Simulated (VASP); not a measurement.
Given:

```yaml
crystal:
  lattice:
    - [3.50585, 0.00000, 0.00000]
    - [0.00000, 3.50585, 0.00000]
    - [0.00000, 0.00000, 25.49978]
  atoms:
    - { symbol: Si, position: [0.00000, 0.00000, 0.33391] }
    - { symbol: Si, position: [0.00000, 0.00000, 0.46891] }
    - { symbol: Si, position: [0.00000, 0.00000, 0.60611] }
    - { symbol: Ni, position: [0.50000, 0.50000, 0.32478] }
    - { symbol: Ni, position: [0.00000, 0.50000, 0.39586] }
    - { symbol: Ni, position: [0.50000, 0.00000, 0.39586] }
    - { symbol: Ni, position: [0.50000, 0.50000, 0.46408] }
    - { symbol: Ni, position: [0.00000, 0.50000, 0.53441] }
    - { symbol: Ni, position: [0.50000, 0.00000, 0.53441] }
    - { symbol: Ni, position: [0.50000, 0.50000, 0.60289] }
    - { symbol: Ni, position: [0.00000, 0.50000, 0.66939] }
    - { symbol: Ni, position: [0.50000, 0.00000, 0.66939] }
```

Level of theory: PBE GGA, VASP's PBE PAW potentials (set 64) (plane waves; VASP). Run with PREC = Normal, 400 eV cut-off, 8×8×1 Γ-centred mesh, first-order Methfessel-Paxton smearing of 0.10 eV, potentials Si Ni.

### Question
Estimate the energy per atom (σ→0), band gap (on the k-mesh) with the smallest direct gap where there is one.

### Answer

```yaml
band gap (on the k-mesh): none (metal, semimetal or under 0.01 eV)
energy per atom (σ→0): -5.622 eV/atom
```

Total energies compare only between runs with the same potentials, cut-off and functional.

The cell is a thin slab with vacuum, built from Ni3Si (L1_2): (100) face. The run is not spin-polarised, so no magnetic state was tried.
